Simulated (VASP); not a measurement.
Data:

```
BiNa
1.0
    3.40520     0.00000     0.00000
    0.00000     3.40520     0.00000
    0.00000     0.00000     4.86714
Na Bi
1 1
Direct
  0.50000   0.50000   0.50000
  0.00000   0.00000   0.00000
```

These are TPSS meta-GGA, VASP's PBE PAW potentials (set 64) (plane waves; VASP 6.6.1) values and carry that method's errors. Numerical set-up: 400 eV cut-off, 10×10×7 Γ-centred mesh, first-order Methfessel-Paxton smearing of 0.10 eV, potentials Na_pv Bi_d.

Task: Give the stress tensor in GPa (positive for a compressed cell).

Result: 
```
1.04  0.00  0.00
0.00  1.04  0.00
0.00  0.00  0.32
```
The pressure is its mean diagonal, 0.80 GPa.

The structure comes from a computed database's NaBi entry (P4/mmm); how it stands against other phases isn't given here. The cell was not relaxed at this level. The run is one of a series of settings (GGA removed, LMIXTAU = .TRUE., METAGGA = TPSS against the base run), some of them coarse on purpose.
